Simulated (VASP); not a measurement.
Calculation: PBE GGA, VASP's PBE PAW potentials (set 64) (plane waves; VASP).

Input for VASP

POSCAR:
```
ZrS2
1
    3.5728920000     0.0000000000     0.0000000000
   -1.7864460000     3.0942150000     0.0000000000
    0.0000000000     0.0000000000    12.9100000000
Zr S
1 2
Direct
  0.0000000000   0.0000000000   0.5000000000
  0.3333330000   0.6666670000   0.6127030000
  0.6666670000   0.3333330000   0.3872970000
```

### INCAR
```
SYSTEM = ZrS2
PREC = Accurate
ENCUT = 300
EDIFF = 1E-6
NELM = 100
ALGO = Normal
LREAL = .FALSE.
LASPH = .TRUE.
ISMEAR = -1
SIGMA = 0.1
GGA = PE
LMAXMIX = 4
LWAVE = .FALSE.
LCHARG = .FALSE.
ISIF = 2
```

File KPOINTS:
```
Automatic mesh
0
Gamma
6 6 1
0 0 0
```

POTCAR, in this order: Zr_sv S (PBE.64 set). Program: vasp_std.

The run wrote:

OUTCAR:
```
 ion  position               nearest neighbor table
   1  0.000  0.000  0.500-   2 2.52   3 2.52   2 2.52   3 2.52   3 2.52   2 2.52
   2  0.333  0.667  0.613-   1 2.52   1 2.52   1 2.52
   3  0.667  0.333  0.387-   1 2.52   1 2.52   1 2.52
  LATTYP: Found a hexagonal cell.
 ALAT       =     3.5728920000
 C/A-ratio  =     3.6133194062
 Subroutine PRICEL returns:
 Original cell was already a primitive cell.
 Subroutine GETGRP returns: Found 12 space group operations
The static configuration has the point symmetry D_3d.
The dynamic configuration has the point symmetry D_3d.
 Subroutine INISYM returns: Found 12 space group operations
 Subroutine IBZKPT returns following result:
 Found      7 irreducible k-points:

 Following reciprocal coordinates:
            Coordinates               Weight
  0.000000  0.000000  0.000000      1.000000
  0.166667  0.000000  0.000000      6.000000
  0.333333  0.000000  0.000000      6.000000
  0.500000  0.000000  0.000000      3.000000
  0.166667  0.166667  0.000000      6.000000
  0.333333  0.166667  0.000000     12.000000
  0.333333  0.333333  0.000000      2.000000
...
```

File OSZICAR:
```
       N       E                     dE             d eps       ncg     rms          rms(c)
DAV:   1     0.140147074223E+03    0.14015E+03   -0.89598E+03   280   0.822E+02
DAV:   2    -0.983016388840E+01   -0.14998E+03   -0.14629E+03   296   0.237E+02
DAV:   3    -0.230177725737E+02   -0.13188E+02   -0.13044E+02   424   0.641E+01
DAV:   4    -0.232824407618E+02   -0.26467E+00   -0.26461E+00   328   0.880E+00
DAV:   5    -0.232949353563E+02   -0.12495E-01   -0.12494E-01   368   0.128E+00    0.185E+01
DAV:   6    -0.213991177626E+02    0.18958E+01   -0.75523E+00   256   0.158E+01    0.913E+00
DAV:   7    -0.213176380579E+02    0.81480E-01   -0.73695E-01   360   0.503E+00    0.326E+00
DAV:   8    -0.213216341323E+02   -0.39961E-02   -0.73419E-02   320   0.174E+00    0.842E-01
DAV:   9    -0.213188647564E+02    0.27694E-02   -0.67874E-03   352   0.604E-01    0.400E-01
DAV:  10    -0.213175752791E+02    0.12895E-02   -0.21290E-03   320   0.286E-01    0.139E-01
DAV:  11    -0.213174239715E+02    0.15131E-03   -0.12645E-04   336   0.774E-02    0.572E-02
DAV:  12    -0.213171327122E+02    0.29126E-03   -0.56296E-04   296   0.954E-02    0.342E-02
DAV:  13    -0.213174888672E+02   -0.35616E-03   -0.10408E-04   304   0.483E-02    0.237E-02
DAV:  14    -0.213177759123E+02   -0.28705E-03   -0.55452E-05   320   0.311E-02    0.288E-02
DAV:  15    -0.213179331313E+02   -0.15722E-03   -0.90263E-06   304   0.165E-02    0.182E-02
DAV:  16    -0.213179632540E+02   -0.30123E-04   -0.15850E-06   264   0.771E-03    0.124E-02
DAV:  17    -0.213179694804E+02   -0.62265E-05   -0.26201E-07   240   0.291E-03    0.239E-03
DAV:  18    -0.213179715047E+02   -0.20242E-05   -0.11488E-07   240   0.166E-03    0.109E-03
DAV:  19    -0.213179718099E+02   -0.30523E-06   -0.20257E-08   224   0.756E-04
   1 F= -.21317972E+02 E0= -.21317192E+02  d E =-.155980E-02
```

### OUTCAR
```
------------------------ aborting loop because EDIFF is reached ----------------------------------------
  FORCE on cell =-STRESS in cart. coord.  units (eV):
  Direction    XX          YY          ZZ          XY          YZ          ZX
  --------------------------------------------------------------------------------------
  Total        2.9972296      2.9972291      1.4290973      0.0000000      0.0000000      0.0000000
  in kB       33.6460411     33.6460359     16.0426370      0.0000000      0.0000000      0.0000000
  external PRESSURE =      27.7782380 kB  Pullay stress =       0.0000000 kB
  volume of cell :      142.72
      direct lattice vectors                 reciprocal lattice vectors
     3.572892000  0.000000000  0.000000000     0.279885314  0.161591874  0.000000000
    -1.786446000  3.094215000  0.000000000     0.000000000  0.323183748  0.000000000
     0.000000000  0.000000000 12.910000000     0.000000000  0.000000000  0.077459334
 POSITION                                       TOTAL-FORCE (eV/Angst)
 -----------------------------------------------------------------------------------
      0.00000      0.00000      6.45500        -0.000000      0.000000     -0.000000
     -0.00000      2.06281      7.91000        -0.000000      0.000000      0.571589
      1.78645      1.03140      5.00000         0.000000     -0.000000     -0.571589
 -----------------------------------------------------------------------------------
    total drift:                                0.000000     -0.000000      0.000000
  FREE ENERGIE OF THE ION-ELECTRON SYSTEM (eV)
  ---------------------------------------------------
  free  energy   TOTEN  =       -21.3179718099 eV

  energy  without entropy=      -21.3164120059  energy(sigma->0) =      -21.31719191
```
(Selected blocks of OUTCAR.)

File OUTCAR:
```
 val. band max:       -1.1003107754   @ k =   0.0000   0.0000   0.0000

 cond. band min:      -0.1447647006   @ k =   0.5000   0.0000   0.0000


 Fermi energy:        -0.6534159818

 k-point     1 :       0.0000    0.0000    0.0000
  band No.  band energies     occupation
      1     -49.8367      2.00000
      2     -27.9658      2.00000
      3     -27.7666      2.00000
      4     -27.7666      2.00000
      5     -13.7901      2.00000
      6     -12.5592      2.00000
      7      -5.1600      2.00000
      8      -3.8428      2.00000
      9      -3.8428      2.00000
     10      -2.1668      2.00000
     11      -1.1003      1.97734
     12      -1.1003      1.97734
     13       0.5602      0.00001
     14       0.5602      0.00001
     15       1.4141      0.00000
     16       4.2752      0.00000

 k-point     2 :       0.1667    0.0000    0.0000
  band No.  band energies     occupation
      1     -49.8297      2.00000
      2     -27.9458      2.00000
      3     -27.8560      2.00000
      4     -27.7855      2.00000
      5     -13.4874      2.00000
      6     -12.5992      2.00000
      7      -4.7946      2.00000
      8      -4.3403      2.00000
      9      -3.6864      2.00000
     10      -2.6178      2.00000
     11      -1.7234      1.99995
     12      -1.6834      1.99993
     13       0.5345      0.00001
     14       1.3657      0.00000
     15       1.8193      0.00000
     16       3.4806      0.00000

 k-point     3 :       0.3333    0.0000    0.0000
  band No.  band energies     occupation
      1     -49.8160      2.00000
      2     -28.0313      2.00000
      3     -27.9046      2.00000
      4     -27.8234      2.00000
      5     -12.9479      2.00000
      6     -12.5495      2.00000
      7      -4.9760      2.00000
      8      -4.3164      2.00000
      9      -3.7133      2.00000
     10      -3.5900      2.00000
     11      -2.0967      2.00000
     12      -2.0635      2.00000
     13       0.0627      0.00155
...
```

At this cut-off the stress carries a Pulay error, which pulls relaxed volumes low. The cell holds a wide vacuum, so values per volume refer to the whole cell.

The cell is a sheet with vacuum, built from a generated structure.
